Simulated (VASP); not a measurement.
OSZICAR of a VASP run on Ge₆₂O:

OSZICAR:
```
       N       E                     dE             d eps       ncg     rms          rms(c)
DAV:   1    -0.273427810560E+03   -0.27343E+03   -0.31120E-05   896   0.139E-02    0.469E-03
RMM:   2    -0.273427807512E+03    0.30471E-05   -0.11310E-05   640   0.552E-03    0.184E-03
RMM:   3    -0.273427807446E+03    0.66180E-07   -0.66662E-06   576   0.294E-03    0.117E-03
RMM:   4    -0.273427807482E+03   -0.35257E-07   -0.71595E-07   408   0.136E-03
   1 F= -.27342781E+03 E0= -.27340255E+03  d E =-.505156E-01  mag=     1.0000
```

**Question.** Which electronic solver shows in the log?

**Answer.** It is blocked Davidson (ALGO = Normal, or the opening steps of other solvers) and then RMM-DIIS (ALGO = Fast or VeryFast). The INCAR had ALGO = Fast.

**Question.** How was spin treated?

**Answer.** Collinear spin (ISPIN = 2): the summary line carries one mag value, 1.00 μB in the cell.

**Question.** Can the final energy be trusted as converged?

**Answer.** Self-consistency was reached. It stopped with EDIFF = 1E-6, NELM = 100 (PBE GGA, plane waves, VASP's PBE PAW potentials (set 64)).  The cell is charged, with a uniform compensating background.  The supercell is sampled at Γ alone, which is coarse: total energies, pressure and levels can be off, energies of defects by several tenths of an eV.

The cell is a supercell with a defect, built from Ge (diamond): O_Ge-vac_Ge, charge -1. The total moment is imposed (NUPDOWN), so this need not be the lowest spin state.
